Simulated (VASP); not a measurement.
VASP runs on Se (space group P3_121) share one base input (PBE GGA, plane waves, VASP's PBE PAW potentials (set 64)) and change the settings named in each case.

INCAR:
```
ALGO=Normal
EDIFF=1E-6
ENCUT=300
GGA=PE
ISIF=2
ISMEAR=-1
LASPH=T
LCHARG=F
LMAXMIX=4
LREAL=F
LWAVE=F
NELM=100
PREC=Accurate
SIGMA=0.02
SYSTEM=Se
```

### KPOINTS
```
Automatic mesh
0
Gamma
5 5 4
0 0 0
```

### POSCAR
```
Se
1
    4.4881520000     0.0000000000     0.0000000000
   -2.2440760000     3.8868540000     0.0000000000
    0.0000000000     0.0000000000     4.9603780000
Se
3
Direct
  0.2178900000   0.0000000000   0.3333330000
  0.0000000000   0.2178900000   0.6666670000
  0.7821100000   0.7821100000   0.0000000000
```

POTCAR, in this order: Se (PBE.64 set). Program: vasp_std.

```csv
change,E(σ→0) (eV/atom),pressure (GPa),largest force (eV/Å)
base run,-3.4942,2.18,0.451
GGA = PS,-3.8127,-0.12,0.326
"GGA_COMPAT = .FALSE., LNONCOLLINEAR = .TRUE., LSORBIT = .TRUE., MAGMOM = 0.0 0.0 0.0 0.0 0.0 0.0 0.0 0.0 0.0, program vasp_ncl",-3.5165,2.25,0.466
KPOINTS 2×2×2 Γ-centred mesh,-3.4542,2.26,0.536
```
 Energies of different potentials or functionals have different zeros.

The structure comes from a computed database's Se entry; how it stands against other phases isn't given here. The cell was not relaxed at this level, forces remain on its atoms, and it may have been scaled.
